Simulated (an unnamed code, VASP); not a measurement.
# Cross-check of HC20 (C(111) slab, H on the bottom face) between VASP and the unnamed code

Wanted: the spread between two codes on one cell, functional and k mesh. The cell is taken from a series of runs on this material, whose earlier steps may have relaxed, scaled, displaced or heated it; both programs get it as it stands.

Main program and level: unnamed code; plane waves, with VASP 6.6.1 beside it; PBEsol.

### Step 1. The starting structure

The cell holds 189 atoms: 180 C and 9 H. Cell: a = 7.567 Å, b = 7.567 Å, c = 32.140 Å, α = 90.0°, β = 90.0°, γ = 120.0°. It derives from C (diamond-structure). As first built, before any earlier steps moved the atoms or strained the cell (in the runner's words): diamond-structure C (a = 3.567 A), (111) slab of 20 atomic planes, 3 x 3 surface cells, H on the broken bonds of the bottom face; displaced by a Gaussian of 0.02 A. Vacuum lies along c.

### Step 2. VASP: single point, PBEsol

With cell and atoms fixed, the geometry can't cause a difference; cores, projectors, grids and the points listed under the comparison can.

Lines of VASP's logs that name or quote its potential files are left out.

The input, INCAR:

```
SYSTEM = HC20
PREC = Accurate
ENCUT = 520
EDIFF = 1E-06
NELM = 120
ISMEAR = 0
SIGMA = 0.05
LREAL = Auto
ALGO = Normal
GGA = PS
NBANDS = 496
LORBIT = 11
LWAVE = .FALSE.
LCHARG = .FALSE.
ISIF = 2
LASPH = .TRUE.
GGA_COMPAT = .FALSE.
```

The input, POSCAR:

```
HC20
1.0
    7.5667500000      0.0000000000      0.0000000000
   -3.7833700000      6.5530000000      0.0000000000
    0.0000000000      0.0000000000     32.1395300000
C H
180 9
Direct
    0.4463600000      0.8941100000      0.2364100000
    0.3301300000      0.9998400000      0.2210500000
    0.2244100000      0.7809300000      0.3005300000
    0.4443200000      0.8906400000      0.2844500000
    0.3325600000      0.0011300000      0.3652200000
    0.2272300000      0.7823700000      0.3492000000
    0.4477600000      0.8907200000      0.4294000000
    0.3286800000      0.9987700000      0.4139100000
    0.2260600000      0.7832000000      0.4930200000
    0.4460800000      0.8918900000      0.4774300000
    0.3335300000      0.9986700000      0.5574100000
    0.2275600000      0.7804900000      0.5410600000
    0.4409100000      0.8866700000      0.6210300000
    0.3337300000      0.9991500000      0.6050300000
    0.2236500000      0.7795900000      0.6850800000
    0.4470600000      0.8907200000      0.6687100000
    0.3337400000      0.9997400000      0.7494300000
    0.2186400000      0.7747900000      0.7335100000
    0.4429700000      0.8932900000      0.8129200000
    0.3347300000      0.0023300000      0.7963600000
    0.4470600000      0.5548300000      0.2360400000
    0.3301400000      0.6680900000      0.2225100000
    0.2203000000      0.4469700000      0.3010600000
    0.4436000000      0.5554500000      0.2847000000
    0.3296900000      0.6684700000      0.3648800000
    0.2155400000      0.4423300000      0.3489100000
    0.4390700000      0.5567000000      0.4285700000
    0.3348200000      0.6621900000      0.4124500000
    0.2232000000      0.4438600000      0.4928800000
    0.4429000000      0.5468600000      0.4765400000
[... 153 atom lines left out ...]
    0.3319600000      0.3289700000      0.1858000000
    0.6690900000      0.6696000000      0.1857600000
    0.9984500000      0.0023800000      0.1861400000
    0.6681400000      0.3357000000      0.1863200000
    0.0015000000      0.6673700000      0.1855700000
    0.0035000000      0.3355000000      0.1867500000
```

The input, KPOINTS:

```
Automatic mesh
0
Gamma
1 1 1
0 0 0
```

PAW data sets: C and H (PBE family, release 64).

Started as:

```
$ export OMP_NUM_THREADS=3
$ mpirun -np 1 vasp_gam
```

Numbers of over 12 decimals in the logs are rounded to 6 here.

Log:

```text
[banner, memory and clock lines left out]
running    1 mpi-ranks, on    1 nodes
[...]
Offloading initialized ...    1 GPUs detected
[...]
|                                                                             |
|               ----> ADVICE to this user running VASP <----                  |
|                                                                             |
|     You enforced a specific xc type in the INCAR file but a different       |
|     [... a line on the potential file left out ...]
|     I HOPE YOU KNOW WHAT YOU ARE DOING!                                     |
|                                                                             |

 LDA part: xc-table for (Slater+PW92), standard interpolation
 POSCAR, INCAR and KPOINTS ok, starting setup
[...]
entering main loop
       N       E                     dE             d eps       ncg     rms          rms(c)
DAV:   1     0.610959924071E+04    0.61096E+04   -0.42255E+05  1008   0.147E+03
DAV:   2    -0.112280483192E+04   -0.72324E+04   -0.68298E+04  1344   0.357E+02
DAV:   3    -0.175557674452E+04   -0.63277E+03   -0.62226E+03  1256   0.104E+02
DAV:   4    -0.177896742005E+04   -0.23391E+02   -0.23288E+02  1352   0.209E+01
[...]
DAV:  41    -0.171042059957E+04   -0.32139E-05   -0.15159E-06   808   0.393E-04    0.568E-03
DAV:  42    -0.171042060064E+04   -0.10633E-05   -0.55935E-07   824   0.277E-04    0.141E-03
DAV:  43    -0.171042060130E+04   -0.65711E-06   -0.77853E-08   816   0.152E-04
   1 F= -.17104206E+04 E0= -.17103442E+04  d E =-.152802E+00
```

OUTCAR, selected parts (step 2):

```text
  FREE ENERGIE OF THE ION-ELECTRON SYSTEM (eV)
  ---------------------------------------------------
  free  energy   TOTEN  =     -1710.4206012951 eV

  energy  without entropy=    -1710.2677997276  energy(sigma->0) =    -1710.34420051
```

### Step 3. The unnamed code: single point, PBEsol

The unnamed code runs on its default PAW (the set named soft_2) files.

The same cell, functional, mesh and smearing now go to the unnamed code, which takes its cutoff from its data sets.

The input, input.yaml:

```yaml
crystal:
  lattice:
    - [7.56675, 0.0, 0.0]
    - [-3.78337, 6.553, 0.0]
    - [0.0, 0.0, 32.13953]
  atoms:
    - { symbol: C, position: [0.44636, 0.89411, 0.23641] }
    - { symbol: C, position: [0.33013, 0.99984, 0.22105] }
    - { symbol: C, position: [0.22441, 0.78093, 0.30053] }
    - { symbol: C, position: [0.44432, 0.89064, 0.28445] }
    - { symbol: C, position: [0.33256, 0.00113, 0.36522] }
    - { symbol: C, position: [0.22723, 0.78237, 0.3492] }
    - { symbol: C, position: [0.44776, 0.89072, 0.4294] }
    - { symbol: C, position: [0.32868, 0.99877, 0.41391] }
    - { symbol: C, position: [0.22606, 0.7832, 0.49302] }
    - { symbol: C, position: [0.44608, 0.89189, 0.47743] }
    - { symbol: C, position: [0.33353, 0.99867, 0.55741] }
    - { symbol: C, position: [0.22756, 0.78049, 0.54106] }
    - { symbol: C, position: [0.44091, 0.88667, 0.62103] }
    - { symbol: C, position: [0.33373, 0.99915, 0.60503] }
    - { symbol: C, position: [0.22365, 0.77959, 0.68508] }
    - { symbol: C, position: [0.44706, 0.89072, 0.66871] }
    - { symbol: C, position: [0.33374, 0.99974, 0.74943] }
    - { symbol: C, position: [0.21864, 0.77479, 0.73351] }
    - { symbol: C, position: [0.44297, 0.89329, 0.81292] }
    - { symbol: C, position: [0.33473, 0.00233, 0.79636] }
    - { symbol: C, position: [0.44706, 0.55483, 0.23604] }
    - { symbol: C, position: [0.33014, 0.66809, 0.22251] }
    - { symbol: C, position: [0.2203, 0.44697, 0.30106] }
    - { symbol: C, position: [0.4436, 0.55545, 0.2847] }
    - { symbol: C, position: [0.32969, 0.66847, 0.36488] }
    - { symbol: C, position: [0.21554, 0.44233, 0.34891] }
    - { symbol: C, position: [0.43907, 0.5567, 0.42857] }
    - { symbol: C, position: [0.33482, 0.66219, 0.41245] }
    - { symbol: C, position: [0.2232, 0.44386, 0.49288] }
    - { symbol: C, position: [0.4429, 0.54686, 0.47654] }
[... 153 atom lines left out ...]
    - { symbol: H, position: [0.33196, 0.32897, 0.1858] }
    - { symbol: H, position: [0.66909, 0.6696, 0.18576] }
    - { symbol: H, position: [0.99845, 0.00238, 0.18614] }
    - { symbol: H, position: [0.66814, 0.3357, 0.18632] }
    - { symbol: H, position: [0.0015, 0.66737, 0.18557] }
    - { symbol: H, position: [0.0035, 0.3355, 0.18675] }
kpoints:
  mp_grid: { grid: [1, 1, 1] }
hamiltonian:
  xc: pbesol
scf:
  occupations: { method: gaussian, width: 0.05 }
output:
  forces: true
  populations: true
  dos:
    method: { smearing: { sigma: 0.1 } }
    de: 0.1
    projected:
      site_lists:
        C: [C]
        H: [H]
        hydrogen: [180, 181, 182, 183, 184, 185, 186, 187, 188]
  eigenvalues: true
  write_density: true
  write_potential: true
  volumetric_format: npy
```

Started as:

```
$ dft run input.yaml --threads 8 --pin off --max-ram 15872MiB --backend cpu --events-out ev --progress --plain --runs-dir out
```

Log:

```text
Engine: dft, x86_64-unknown-linux-gnu
Pseudopotentials: kind: paw
Pseudopotential: C, paw, valence charge 4, recommended cutoff 420 eV (normal), C.paw
Pseudopotential: H, paw, valence charge 1, recommended cutoff 420 eV (normal), H.paw
Functional definition: PBEsol
  exchange = pbesol_x
  correlation = pbesol_c
Crystal: 189 atoms, lattice volume = 1593.636 Å³
Basis set: ecut = 420 eV, 31199 PW (Γ), exchange–correlation on 108×108×432 points (8 copies of the dense FFT grid, shifted against one another)
Bands: 554, of which v1, the nominal top of the filled ones, is band 365 counted from 1 (364 counted from 0)
Symmetry: 1 space group operations
Space group: P1 (ITA 1), of the structure as read, at distance tolerance 1.2e-4 Å
k-points: 1
Non-local potential: C, projectors of the file, l = 0: 2, l = 1: 2, l = 2: 1
Non-local potential: H, projectors of the file, l = 0: 2, l = 1: 1
PAW form: soft (Blöchl's): semilocal exchange-correlation on the pseudo side does not see the compensation charge
PAW frozen core: C, regenerated for the run's functional, and the local potential with it (the file was generated under x = pbe(κ = 0.804, μ = 0.219515), c = pbe(β = 0.066725))
PAW one-centre angular grid: C, 110 points (default); XC on 64 Gauss nodes
PAW one-centre angular grid: H, 110 points (default); XC on 64 Gauss nodes
Initial density: superposition of atomic densities (neutral atoms: chi_scale 0, normalization atom), corrected by the library's trained network
Initial wavefunctions: pseudopotential atomic-orbital guess
Functional: x = pbesol(κ = 0.804, μ = 0.123457), c = pbesol(β = 0.046)
SCF iter   1: F=—  HF=-44493.400704 eV  |F-HF|=—  |Δ(HF+E_count)|=         —  Δρ=3.08e-2  dr2=4.38e2  ethr=1.77e-3  ⟨swp⟩=8.0  Hψ=2800  notcnv=0  defer=155
preconditioner: auto → LDOS  [metal: Δε(μ)=0.028 eV  Ē_g=16.172 eV  σ=0.050 eV  W_gap=0.30  n_scr=354 (ndim 8)  ℏωp=25.1 eV  f_vac=0.305  D(μ)=70.15/eV (n_scr^D=610)  β→1.0]
SCF iter   2: F=—  HF=-44490.847408 eV  |F-HF|=—  |Δ(HF+E_count)|=    2.55e0  Δρ=2.78e-2  dr2=2.37e1  ethr=1.77e-3  ⟨swp⟩=3.0  Hψ=646  notcnv=0  defer=178
SCF iter   3: F=—  HF=-44489.381662 eV  |F-HF|=—  |Δ(HF+E_count)|=    1.47e0  Δρ=1.23e-2  dr2=5.18e0  ethr=1.77e-3  ⟨swp⟩=2.0  Hψ=380  notcnv=0  defer=178
SCF iter   4: F=—  HF=-44489.423727 eV  |F-HF|=—  |Δ(HF+E_count)|=   4.21e-2  Δρ=1.03e-2  dr2=8.90e0  ethr=7.11e-4  ⟨swp⟩=2.0  Hψ=640  notcnv=0  defer=178
SCF iter   5: F=—  HF=-44489.348503 eV  |F-HF|=—  |Δ(HF+E_count)|=   7.52e-2  Δρ=6.00e-3  dr2=1.82e0  ethr=7.11e-4  ⟨swp⟩=2.0  Hψ=377  notcnv=0  defer=178
SCF iter   6: F=—  HF=-44489.528105 eV  |F-HF|=—  |Δ(HF+E_count)|=   1.80e-1  Δρ=1.33e-2  dr2=7.63e1  ethr=2.50e-4  ⟨swp⟩=2.0  Hψ=412  notcnv=0  defer=178  recentre
SCF iter   7: F=—  HF=-44489.343819 eV  |F-HF|=—  |Δ(HF+E_count)|=   1.84e-1  Δρ=9.40e-3  dr2=3.37e0  ethr=2.50e-4  ⟨swp⟩=2.0  Hψ=639  notcnv=0  defer=178
SCF iter   8: F=—  HF=-44489.346332 eV  |F-HF|=—  |Δ(HF+E_count)|=   2.51e-3  Δρ=6.19e-3  dr2=1.94e0  ethr=2.50e-4  ⟨swp⟩=2.0  Hψ=616  notcnv=0  defer=178
SCF iter   9: F=—  HF=-44489.336113 eV  |F-HF|=—  |Δ(HF+E_count)|=   1.02e-2  Δρ=7.91e-3  dr2=2.45e0  ethr=2.50e-4  ⟨swp⟩=2.0  Hψ=639  notcnv=0  defer=178
SCF iter  10: F=—  HF=-44489.298920 eV  |F-HF|=—  |Δ(HF+E_count)|=   3.72e-2  Δρ=2.54e-3  dr2=5.63e-1  ethr=2.50e-4  ⟨swp⟩=2.0  Hψ=377  notcnv=0  defer=178
SCF iter  11: F=—  HF=-44489.278336 eV  |F-HF|=—  |Δ(HF+E_count)|=   2.06e-2  Δρ=2.04e-3  dr2=4.31e-1  ethr=7.72e-5  ⟨swp⟩=2.0  Hψ=378  notcnv=0  defer=178
SCF iter  12: F=—  HF=-44489.267009 eV  |F-HF|=—  |Δ(HF+E_count)|=   1.13e-2  Δρ=1.83e-3  dr2=3.34e-1  ethr=5.92e-5  ⟨swp⟩=2.0  Hψ=391  notcnv=0  defer=178
SCF iter  13: F=—  HF=-44489.261809 eV  |F-HF|=—  |Δ(HF+E_count)|=   5.20e-3  Δρ=1.60e-3  dr2=3.26e-1  ethr=4.58e-5  ⟨swp⟩=2.0  Hψ=391  notcnv=0  defer=178
SCF iter  14: F=—  HF=-44489.238368 eV  |F-HF|=—  |Δ(HF+E_count)|=   2.34e-2  Δρ=1.49e-3  dr2=2.28e-1  ethr=4.47e-5  ⟨swp⟩=2.0  Hψ=377  notcnv=0  defer=178
SCF iter  15: F=—  HF=-44489.209035 eV  |F-HF|=—  |Δ(HF+E_count)|=   2.93e-2  Δρ=1.04e-3  dr2=5.28e-2  ethr=3.13e-5  ⟨swp⟩=2.0  Hψ=639  notcnv=0  defer=178
SCF iter  16: F=—  HF=-44489.209967 eV  |F-HF|=—  |Δ(HF+E_count)|=   9.32e-4  Δρ=8.06e-4  dr2=3.77e-2  ethr=7.24e-6  ⟨swp⟩=2.0  Hψ=572  notcnv=0  defer=178
SCF iter  17: F=—  HF=-44489.206504 eV  |F-HF|=—  |Δ(HF+E_count)|=   3.46e-3  Δρ=6.89e-4  dr2=1.67e-2  ethr=5.17e-6  ⟨swp⟩=3.0  Hψ=730  notcnv=0  defer=178
SCF iter  18: F=—  HF=-44489.205449 eV  |F-HF|=—  |Δ(HF+E_count)|=   1.06e-3  Δρ=5.37e-4  dr2=8.78e-3  ethr=2.29e-6  ⟨swp⟩=2.0  Hψ=579  notcnv=0  defer=178
SCF iter  19: F=—  HF=-44489.204981 eV  |F-HF|=—  |Δ(HF+E_count)|=   4.67e-4  Δρ=4.53e-4  dr2=5.93e-3  ethr=1.20e-6  ⟨swp⟩=3.0  Hψ=523  notcnv=0  defer=178
[...]
--- Löwdin populations: 189 sites ---
  site symbol       q [e]
     0      C      3.9586
     1      C      4.1482
     2      C      3.9906
     3      C      3.9889
     4      C      3.9864
     5      C      3.9858
     6      C      3.9887
     7      C      3.9858
     8      C      3.9845
     9      C      3.9875
    10      C      3.9872
    11      C      3.9864
    12      C      3.9868
    13      C      3.9864
    14      C      3.9802
    15      C      3.9907
    16      C      3.9891
    17      C      3.9877
    18      C      3.9828
    19      C      3.9898
    20      C      3.9627
    21      C      4.1296
    22      C      3.9901
    23      C      3.9884
[...]
181      H      0.8649
   182      H      0.8360
   183      H      0.8425
   184      H      0.8405
   185      H      0.8579
   186      H      0.8418
   187      H      0.8324
   188      H      0.8418
  spilling = 0.003832 (of n_electrons = 729.000000)
```

It took 43 s on 8 threads of Intel Xeon Platinum 8259CL at 2.50GHz (Skylake/Cascade Lake), shared host; peak memory 2.6 GiB.

### Step 4. Comparison

Known differences besides the potentials themselves: the cutoff is 420 eV in the unnamed code and 520 eV in VASP (PREC = Accurate, projectors in real space); the unnamed code makes its cores anew for this functional, VASP keeps those of its PBE data sets. Total energies have different zeros and are not compared.

Forces on 10 of the 189 atoms, those with the largest forces and the largest differences (eV/Å; atoms numbered as in POSCAR):

```
atom         unnamed x, y, z            VASP x, y, z
 C39  -0.046, -0.477, -4.490  -0.044, -0.476, -4.447
 C40    -0.035, 0.853, 5.032    -0.028, 0.858, 5.039
 C60   -0.568, -1.114, 4.539   -0.564, -1.129, 4.553
 C80     0.104, 0.097, 4.459     0.114, 0.107, 4.455
 C99    0.146, 0.261, -4.438    0.140, 0.264, -4.392
C100   -0.444, -0.251, 5.267   -0.441, -0.266, 5.264
C119   1.662, -0.281, -3.941   1.690, -0.292, -3.900
C140   -0.064, -1.317, 4.836   -0.059, -1.324, 4.842
C159   -0.190, 0.111, -4.075   -0.180, 0.122, -4.031
C180   -0.248, -1.336, 4.622   -0.256, -1.353, 4.615
```

The forces differ by 11 meV/Å r.m.s., which is 0.9 % of the r.m.s. force of 1.251 eV/Å (both taken over all components). Where the cell holds vacuum, a pressure given here is an average over it and none of the material.

### Step 5. What came out

| Quantity | Value |
| --- | --- |
| r.m.s. force difference (single point, PBEsol) | 0.92 % of the r.m.s. force |

What this shows: The r.m.s. force difference is 0.92 % of the r.m.s. force (single point, PBEsol), within the 3 % picked in this series as the mark of a large difference. Such differences can come from data sets, numerical settings and the points named under the comparisons, not from the functional's error against experiment.

[Lines on the potential files, build, host, timing and source positions are cut from VASP's logs without a mark.]

[Logs are printed without paths, hosts, clocks, repeated set-up lines and the standing remarks that a program may print on its own settings, such as how far it seeks lower states.]

[Hosts, paths, dates, database ids (printed as entryN), source tags and the programs' standing remarks are cut or masked in the printed files.]

[VASP runs that did not converge can be left out without a line of their own.]
